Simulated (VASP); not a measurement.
Data:

```
TiTe
1.0
    3.37600     0.00000     0.00000
    0.00000     3.37600     0.00000
    0.00000     0.00000     3.37600
Ti Te
1 1
Direct
  0.00000   0.00000   0.00000
  0.50000   0.50000   0.50000
```

Calculation: PBEsol GGA, VASP's PBE PAW potentials (set 64) (plane waves; VASP). Run with 400 eV cut-off, 12×12×12 Γ-centred mesh, tetrahedra with Blöchl corrections, potentials Ti_sv Te.

Unless said otherwise, spin-orbit coupling is left out, though it shifts the bands of the heavy elements here.

**Question.** Tabulate the total density of states (states/eV per cell) against energy (eV; zero at the valence-band maximum or, without a gap, the Fermi level).

**Answer.** 
```tsv
E (eV)	DOS (states/eV)
-9.94	0.00
-9.73	0.00
-9.52	0.00
-9.31	0.00
-8.99	0.00
-8.78	0.00
-8.57	0.00
-8.36	0.00
-8.15	0.00
-7.94	0.00
-7.62	0.04
-7.41	0.20
-7.20	0.31
-6.99	0.39
-6.78	0.49
-6.57	0.60
-6.36	0.74
-6.04	1.18
-5.83	1.87
-5.62	1.70
-5.41	1.09
-5.20	1.08
-4.99	1.10
-4.67	0.84
-4.46	0.90
-4.25	0.86
-4.04	0.74
-3.83	0.75
-3.61	0.78
-3.40	0.82
-3.09	0.81
-2.88	0.79
-2.67	0.80
-2.45	0.96
-2.24	1.02
-2.03	1.31
-1.82	1.78
-1.50	1.17
-1.29	0.88
-1.08	0.80
-0.87	3.63
-0.66	2.52
-0.45	1.44
-0.14	0.50
0.08	1.40
0.29	3.91
0.50	3.59
0.71	2.24
0.92	1.81
1.13	2.27
1.45	2.37
1.66	2.56
1.87	4.51
2.08	2.45
2.29	1.14
2.50	1.01
2.82	1.94
3.03	2.39
3.24	1.80
3.45	0.85
```
Within 2 eV below the Fermi level the largest weight inside VASP's projection spheres is Ti d, then Te p.

The structure was generated: TiTe was put into the CsCl type type (Pm-3m), which need not be its known phase. It was relaxed first, which changed the volume by -34 %.
